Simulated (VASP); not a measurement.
## Gd (Gadolinium) with LDA + U: from relaxation to properties

Wanted: the relaxed cell of Gd (Gadolinium) and its properties. The steps: magnetic start: ferromagnetic, magnetic start: antiferromagnetic within the cell, magnetic start: antiferromagnetic, q = (0, 0, 1/2), magnetic start: antiferromagnetic, q = (1/2, 1/2, 1/2), magnetic start: antiferromagnetic, q = (1/2, 1/2, 0), the orders side by side, full relaxation (LDA + U), second relaxation, single point with fields (LDA + U), bands along the symmetry lines (LDA + U), density of states (LDA + U), field gradients at the nuclei (LDA + U) and optical spectrum (LDA + U). The start is a cell from a database of measured crystal structures.

Method: LDA, DFT+U (Gd f 5 eV), spin-polarised from a ferromagnetic start; plane waves and PAW (Gd), in the first sound run; inputs show where later runs differ, in VASP 6.6.1.

This is a report of a sequence of runs, with most program output left out.

## (1) Set-up

It takes space group P6_3/mmc (No. 194, hexagonal). Conventional cell: a = 3.636 Å, b = 3.636 Å, c = 5.783 Å, α = 90.00°, β = 90.00°, γ = 120.00°. Nearest to Gd lie 12 Gd at 3.57 to 3.64 Å.

Coordinates:

```xyz
2
Lattice="3.6360 0.0000 0.0000 -1.8180 3.1489 0.0000 0.0000 0.0000 5.7826" Properties=species:S:1:pos:R:3 pbc="T T T"
Gd    0.0000    2.0992    1.4457
Gd    1.8180    1.0496    4.3369
```

## (2) Magnetic start: ferromagnetic

The properties of a magnet depend on its order, so a few collinear patterns are compared first on the cell as listed, beginning with all moments parallel. LDA, the lowest rung, knows the local density alone. A Hubbard U penalises fractional filling of the localised shell, which semilocal functionals favour.

File INCAR:

```
SYSTEM = Gd
PREC = Accurate
ENCUT = 450
EDIFF = 1E-06
NELM = 150
ISMEAR = 1
SIGMA = 0.2
LREAL = .FALSE.
ALGO = Normal
GGA = CA
NBANDS = 34
ISPIN = 2
MAGMOM = 7 7
LDAU = .TRUE.
LDAUTYPE = 2
LDAUL = 3
LDAUU = 5
LDAUJ = 0
LDAUPRINT = 1
LASPH = .TRUE.
LMAXMIX = 6
AMIX = 0.2
BMIX = 1E-04
AMIX_MAG = 0.8
BMIX_MAG = 1E-04
LORBIT = 11
LWAVE = .FALSE.
LCHARG = .FALSE.
KPAR = 4
ISIF = 2
```

File POSCAR:

```
Gd
1.0
    3.6360000000      0.0000000000      0.0000000000
   -1.8180000000      3.1488683682      0.0000000000
    0.0000000000      0.0000000000      5.7826000000
Gd
2
Direct
    0.3333333333      0.6666666667      0.2500000000
    0.6666666667      0.3333333333      0.7500000000
```

File KPOINTS:

```
Automatic mesh
0
Gamma
7 7 4
0 0 0
```

PAW data sets: Gd (PBE family, release 64).

The run is started by

```
$ mpirun -np 4 vasp_std
```

Wall time 25 s (4 MPI ranks of Intel Xeon 6975P-C (Granite Rapids), shared host); peak memory 0.81 GiB.

The k-mesh is coarse for a metal. The PAW data sets were made with PBE, a small mismatch for LDA. At this level the cell is under a tension of 3.8 GPa, so at these settings it is away from equilibrium.

This step gave:

* SCF cycles: 17
* electrons: 36
* bands: 34
* irreducible k-points: 24
* symmetry operations: 24
* free energy (TOTEN): -22.64 eV
* energy at zero smearing: -22.64 eV
* Fermi energy: 2.737 eV
* pressure: -3.834 GPa
* moment of the cell, from the last line of the log: 15.49 μB
* metallic, judged on the points sampled: yes

Spin moment in the PAW sphere by atom:

```tsv
atom	spin moment in the PAW sphere (μB)
Gd1	7.12
Gd2	7.12
```

The run ends ferromagnetic with a largest moment of 7.12 μB, and the mesh shows no gap.

## (3) Magnetic start: antiferromagnetic within the cell

This step: LDA, DFT+U (Gd f 5 eV), spin-polarised from an antiferromagnetic start; plane waves and PAW (Gd) (VASP 6.6.1).

Next, a pattern with opposite moments.

INCAR, as its differences from that of step 2:

```diff
@@ -10,5 +10,5 @@
 GGA = CA
-NBANDS = 34
+NBANDS = 25
 ISPIN = 2
-MAGMOM = 7 7
+MAGMOM = 7 -7
 LDAU = .TRUE.
```

POSCAR is that of step 2.

KPOINTS is that of step 2.

The run is started by

```
$ mpirun -np 4 vasp_std
```

Run time: 22 s. Hardware: 4 MPI ranks; peak memory 0.75 GiB; 83 s of CPU time.

At this level the cell is under a tension of 4.2 GPa, so at these settings it is away from equilibrium.

Numbers from this step:

```
SCF cycles              : 19
bands                   : 25
free energy (TOTEN)     : -22.58 eV
energy at zero smearing : -22.59 eV
Fermi energy            : 2.717 eV
pressure                : -4.189 GPa
```

Spin moment in the PAW sphere by atom:

```tsv
atom	spin moment in the PAW sphere (μB)
Gd1	7.05
Gd2	-7.05
```

The energy lies +27.6 meV an atom from the first pattern. The run ends antiferromagnetic with a largest moment of 7.05 μB, and the mesh shows no gap.

## (4) Magnetic start: antiferromagnetic, q = (0, 0, 1/2)

System of this step: Gd (Gadolinium). The structure is hexagonal, space group P6_3/mmc (No. 194). The conventional cell has a = 3.636 Å, b = 3.636 Å, c = 5.783 Å, α = 90.00°, β = 90.00°, γ = 120.00°. Gd has 12 Gd at 3.57 to 3.64 Å nearest.

Next, a pattern with opposite moments, which needs a doubled cell; q is given in the reciprocal vectors of the primitive cell.

INCAR, as its differences from that of step 3:

```diff
@@ -10,5 +10,5 @@
 GGA = CA
-NBANDS = 25
+NBANDS = 46
 ISPIN = 2
-MAGMOM = 7 -7
+MAGMOM = 7 -7 7 -7
 LDAU = .TRUE.
```

File POSCAR:

```
Gd
1.0
    3.6360000000      0.0000000000      0.0000000000
   -1.8180000000      3.1488683682      0.0000000000
    0.0000000000      0.0000000000     11.5652000000
Gd
4
Direct
    0.3333333333      0.6666666667      0.1250000000
    0.3333333333      0.6666666667      0.6250000000
    0.6666666667      0.3333333333      0.3750000000
    0.6666666667      0.3333333333      0.8750000000
```

File KPOINTS:

```
Automatic mesh
0
Gamma
7 7 2
0 0 0
```

The run is started by

```
$ mpirun -np 4 vasp_std
```

Elapsed: 71 s, on 4 MPI ranks; peak memory 1.2 GiB; 4.7 min of CPU time.

At this level the cell is under a tension of 3.7 GPa, so at these settings it is away from equilibrium.

This step gave:

```yaml
scf_cycles: 29
electrons: 72
bands: 46
irreducible_k_points: 16
symmetry_operations: 12
free_energy_toten: -45.17 eV
energy_at_zero_smearing: -45.17 eV
fermi_energy: 2.763 eV
pressure: -3.719 GPa
```

Spin moment in the PAW sphere by atom:

```tsv
atom	spin moment in the PAW sphere (μB)
Gd1	7.08
Gd2	-7.08
Gd3	7.08
Gd4	-7.08
```

The energy lies +28.9 meV an atom from the first pattern. The run ends antiferromagnetic with a largest moment of 7.08 μB, and the mesh shows no gap.

## (5) Magnetic start: antiferromagnetic, q = (1/2, 1/2, 1/2)

INCAR is that of step 4.

File POSCAR:

```
Gd
1.0
    7.2720000000      0.0000000000      0.0000000000
    1.8180000000      3.1488683682      0.0000000000
    3.6360000000      0.0000000000      5.7826000000
Gd
4
Direct
    0.7083333333      0.6666666667      0.2500000000
    0.2083333333      0.6666666667      0.2500000000
    0.7916666667      0.3333333333      0.7500000000
    0.2916666667      0.3333333333      0.7500000000
```

File KPOINTS:

```
Automatic mesh
0
Gamma
7 7 7
0 0 0
```

The run is started by

```
$ mpirun -np 4 vasp_std
```

Run time: 5.6 min. Hardware: 4 MPI ranks; peak memory 2.9 GiB.

At this level the cell is under a tension of 4.1 GPa, so at these settings it is away from equilibrium.

This step gave:

* SCF cycles: 30
* irreducible k-points: 100
* symmetry operations: 4
* free energy (TOTEN): -45.14 eV
* energy at zero smearing: -45.14 eV
* Fermi energy: 2.729 eV
* pressure: -4.080 GPa

Spin moment in the PAW sphere by atom:

```tsv
atom	spin moment in the PAW sphere (μB)
Gd1	7.04
Gd2	-7.04
Gd3	7.04
Gd4	-7.04
```

The energy lies +36.8 meV an atom from the first pattern. The run ends antiferromagnetic with a largest moment of 7.04 μB, and the mesh shows no gap.

## (6) Magnetic start: antiferromagnetic, q = (1/2, 1/2, 0)

INCAR is that of step 5.

File POSCAR:

```
Gd
1.0
    7.2720000000      0.0000000000      0.0000000000
    1.8180000000      3.1488683682      0.0000000000
    0.0000000000      0.0000000000      5.7826000000
Gd
4
Direct
    0.8333333333      0.6666666667      0.2500000000
    0.3333333333      0.6666666667      0.2500000000
    0.1666666667      0.3333333333      0.7500000000
    0.6666666667      0.3333333333      0.7500000000
```

File KPOINTS:

```
Automatic mesh
0
Gamma
7 7 4
0 0 0
```

The run is started by

```
$ mpirun -np 4 vasp_std
```

Run time: 2.4 min. Hardware: 4 MPI ranks; peak memory 1.8 GiB.

Numbers from this step:

* irreducible k-points: 48
* symmetry operations: 8
* free energy (TOTEN): -45.10 eV
* energy at zero smearing: -45.09 eV
* Fermi energy: 2.720 eV
* pressure: -4.119 GPa

The energy lies +47.4 meV an atom from the first pattern. The run ends antiferromagnetic with a largest moment of 7.02 μB, and the mesh shows no gap.

## (7) The orders side by side

This step: collinear orders at LDA, DFT+U (Gd f 5 eV); plane waves and PAW (VASP 6.6.1).

No new run; the numbers come from the runs before.

Patterns, by row:

```tsv
start	atoms	energy less that of the first (meV/atom)	largest site moment (μB)	end state
ferromagnetic	2	0	7.12	ferromagnetic
antiferromagnetic within the cell	2	27.6	7.05	antiferromagnetic
antiferromagnetic, q = (0, 0, 1/2)	4	28.9	7.08	antiferromagnetic
antiferromagnetic, q = (1/2, 1/2, 1/2)	4	36.8	7.04	antiferromagnetic
antiferromagnetic, q = (1/2, 1/2, 0)	4	47.4	7.02	antiferromagnetic
```

The session goes on in the lowest magnetic state found: ferromagnetic. The patterns fill cells of other size, so they are sampled unlike, which blurs small differences between them. The next one lies 27.6 meV an atom higher.

## (8) Full relaxation (LDA + U)

This step: LDA, DFT+U (Gd f 5 eV), spin-polarised from a ferromagnetic start; plane waves and PAW (Gd) (VASP 6.6.1).

System of this step: Gd (Gadolinium). The structure is hexagonal, space group P6_3/mmc (No. 194). The conventional cell has a = 3.636 Å, b = 3.636 Å, c = 5.783 Å, α = 90.00°, β = 90.00°, γ = 120.00°. Gd has 12 Gd at 3.57 to 3.64 Å nearest.

Properties are meant for the cell that this level of theory prefers, so cell and atoms are relaxed first (ISIF = 3) until forces and stress are small; EDIFFG sets the threshold.

INCAR, as its differences from that of step 6:

```diff
@@ -10,5 +10,5 @@
 GGA = CA
-NBANDS = 46
+NBANDS = 34
 ISPIN = 2
-MAGMOM = 7 -7 7 -7
+MAGMOM = 7.12 7.12
 LDAU = .TRUE.
@@ -29,2 +29,5 @@
 KPAR = 4
-ISIF = 2
+IBRION = 2
+NSW = 60
+ISIF = 3
+EDIFFG = -0.01
```

File POSCAR:

```
Gd
1.0
    3.6360000000      0.0000000000      0.0000000000
   -1.8180000000      3.1488683682      0.0000000000
    0.0000000000      0.0000000000      5.7826000000
Gd
2
Direct
    0.3333333333      0.6666666667      0.2500000000
    0.6666666667      0.3333333333      0.7500000000
```

KPOINTS is that of step 6.

The run is started by

```
$ mpirun -np 4 vasp_std
```

Run time: 67 s. Hardware: 4 MPI ranks; peak memory 0.86 GiB; 4.4 min of CPU time.

The magnetic order is the lowest of the few collinear ones that converged above; longer or canted patterns were not tried. With U or an open f shell each start may have settled in an orbital state of its own, so the order itself isn't shown. After so large a change of volume the plane waves of the start cell no longer fit, so the final stress carries a basis-set error. The run keeps the 24 symmetry operations of its start, so it cannot find a distortion of lower symmetry.

Relaxation path:

```tsv
step	energy less that of the first step (eV)	largest force (eV/Å)	pressure (GPa)	volume (Å³)
1	0.0000	0.0000	-3.84	66.21
2	-0.0783	0.0000	0.99	58.88
3	-0.0803	0.0000	-0.15	60.01
4	-0.0803	0.0000	0.04	59.85
5	-0.0804	0.0000	-0.02	59.85
6	-0.0804	0.0000	-0.03	59.84
```

```tsv
conventional cell, symmetrised	before	after	change
a (Å)	3.636	3.509	-3.5 %
b (Å)	3.636	3.509	-3.5 %
c (Å)	5.783	5.611	-3.0 %
volume (Å³/atom)	33.10	29.92	-9.6 %
```

The relaxed structure:

```
Gd
1.0
     3.50915    0.00000    0.00000
    -1.75457    3.03901    0.00000
     0.00000    0.00000    5.61112
Gd
2
Direct
  0.33333 0.66667 0.25000
  0.66667 0.33333 0.75000
```

Numbers from this step:

```
electrons                                         : 36
bands                                             : 34
irreducible k-points                              : 24
symmetry operations                               : 24
free energy (TOTEN)                               : -22.72 eV
energy at zero smearing                           : -22.72 eV
Fermi energy                                      : 3.231 eV
pressure                                          : -0.02612 GPa
moment of the cell, from the last line of the log : 15.36 μB
SCF cycles over all ionic steps                   : 73
```

Spin moment in the PAW sphere by atom:

```tsv
atom	spin moment in the PAW sphere (μB)
Gd1	7.12
Gd2	7.12
```

It ends with forces that vanish by symmetry and a pressure of -0.03 GPa.

## (9) Second relaxation

A relaxation keeps the plane waves of the cell it began with, so it is repeated from the new cell, on a basis made for it.

INCAR is that of step 8.

File POSCAR:

```
Gd
1.0
    3.5091464790      0.0000000000      0.0000000000
   -1.7545732395      3.0390099964      0.0000000000
    0.0000000000      0.0000000000      5.6111216508
Gd
2
Direct
    0.3333333333      0.6666666667      0.2500000000
    0.6666666667      0.3333333333      0.7500000000
```

KPOINTS is that of step 8.

The run is started by

```
$ mpirun -np 4 vasp_std
```

Elapsed: 34 s, on 4 MPI ranks; peak memory 0.81 GiB.

The steps of the relaxation:

```tsv
step	energy less that of the first step (eV)	largest force (eV/Å)	pressure (GPa)	volume (Å³)
1	0.0000	0.0000	-0.24	59.84
2	-0.0002	0.0000	0.19	59.45
3	-0.0002	0.0000	-0.04	59.57
4	-0.0002	0.0000	-0.27	59.54
5	-0.0002	0.0000	0.00	59.49
```

```tsv
conventional cell, symmetrised	before	after	change
a (Å)	3.509	3.503	-0.2 %
b (Å)	3.509	3.503	-0.2 %
c (Å)	5.611	5.598	-0.2 %
volume (Å³/atom)	29.92	29.74	-0.6 %
```

Final coordinates:

```xyz
2
Lattice="3.5031 0.0000 0.0000 -1.7515 3.0337 0.0000 0.0000 0.0000 5.5976" Properties=species:S:1:pos:R:3 pbc="T T T"
Gd    0.0000    2.0225    1.3994
Gd    1.7515    1.0112    4.1982
```

This step gave:

```yaml
free_energy_toten: -22.71 eV
energy_at_zero_smearing: -22.71 eV
fermi_energy: 3.261 eV
pressure: -2.58e-4 GPa
moment_of_the_cell_from_the_last_line_of_the_log: 15.35 μB
scf_cycles_over_all_ionic_steps: 51
```

It ends with forces that vanish by symmetry and a pressure of 0.00 GPa.

## (10) Single point with fields (LDA + U)

The relaxed cell gets a fresh self-consistent run, on a basis set for its own volume, to fix the density and to check the remaining stress.

INCAR, as its differences from that of step 9:

```diff
@@ -27,7 +27,5 @@
 LWAVE = .FALSE.
-LCHARG = .FALSE.
-KPAR = 4
-IBRION = 2
-NSW = 60
-ISIF = 3
-EDIFFG = -0.01
+LCHARG = .TRUE.
+ISIF = 2
+LELF = .TRUE.
+LVHAR = .TRUE.
```

File POSCAR:

```
Gd
1.0
    3.5030593686      0.0000000000      0.0000000000
   -1.7515296843      3.0337384041      0.0000000000
    0.0000000000      0.0000000000      5.5976249190
Gd
2
Direct
    0.3333333333      0.6666666667      0.2500000000
    0.6666666667      0.3333333333      0.7500000000
```

KPOINTS is that of step 9.

The run is started by

```
$ mpirun -np 4 vasp_std
```

It took 13 s on 4 MPI ranks; peak memory 0.52 GiB.

With spin, VASP writes an ELF for each channel.

This step gave:

```
SCF cycles : 17
bands      : 36
pressure   : 0.01848 GPa
```

Valence electrons inside each PAW sphere by angular momentum. Sphere charges, by row:

```tsv
atom	s (e)	p (e)	d (e)	f (e)	tot (e)
Gd1	2.08	5.525	0.677	6.928	15.21
Gd2	2.08	5.525	0.677	6.928	15.21
```

Spin density in the ac plane at fractional y = 0.333, with atoms of Gd within 0.2 Å of it.

Ten even steps from '_' (0 e/Å³) to '@' (12 e/Å³), each cell a mean:
```
____________________________
____________________________
__________________....______
______________..--++==..____
______________::**@@%%--..__
______________::**@@%%==..__
______________..==**++::____
________________......______
____________________________
____________________________
____________________________
____________________________
____________________________
____________________________
____________________________
____________________________
____________________________
____________________________
____________________________
____________________________
____________________________
____________________________
```
Columns run along a (3.5 Å), rows up along c (5.6 Å). Atoms in or near the plane, at fractional coordinates: Gd at (0.67, 0.75).

ELF of up spins in the ac plane at fractional y = 0.333, with atoms of Gd within 0.2 Å of it. It is the smooth field of the valence electrons, not physical close to the nuclei.

Ten even steps from '0' (0.14) to '9' (0.80), each cell a mean:
```
12331000122100
02320003565410
01210036899751
00100259999974
10000379867985
10000379867995
00100269999984
00210137999852
01320014666420
12331001222100
12221100000000
00000112333221
00000014566421
00000013677520
02221003677410
13432002577410
13442002577410
12321003677410
00110003677420
00000014566420
00000113343321
11111111111111
```
Columns run along a (3.5 Å), rows up along c (5.6 Å). Atoms in or near the plane, at fractional coordinates: Gd at (0.67, 0.75).

Electrostatic potential energy in the ac plane at fractional y = 0.333, with atoms of Gd within 0.2 Å of it. With pseudopotentials it is smooth inside the atoms' cores, unlike the true potential.

Ten even steps from '0' (-15 eV) to '9' (2 eV), each cell a mean:
```
99999876444568
89998753111246
78998530000014
68987410000002
57886300000001
57886300000001
58886310000002
78997520000013
89998742111235
99999875434467
99999987777788
98888999999999
87777899999998
65556789999988
54334679999987
43223578999986
43223578999986
43334679999987
65456789999987
77777889999998
88888999999999
99999988877889
```
Columns run along a (3.5 Å; values clipped at the 3rd and 97th percentile), rows up along c (5.6 Å). Atoms in or near the plane, at fractional coordinates: Gd at (0.67, 0.75).

In this run the pressure is 0.02 GPa, small enough to go on; single stress components reach 0.02 GPa.

[end of part 1 of 2]

[Lines on the potential files, build, host, timing and source positions are cut from VASP's logs without a mark.]

[Logs are printed without paths, hosts, clocks, repeated set-up lines and the standing remarks that a program may print on its own settings, such as how far it seeks lower states.]

[Hosts, paths, dates, database ids (printed as entryN), source tags and the programs' standing remarks are cut or masked in the printed files.]

[A measured line is paired with the nearest computed mode of its activity, which favours agreement.]

[In band tables of VASP the shares of atoms and orbitals are scaled to a sum of 1 inside the atoms' spheres.]
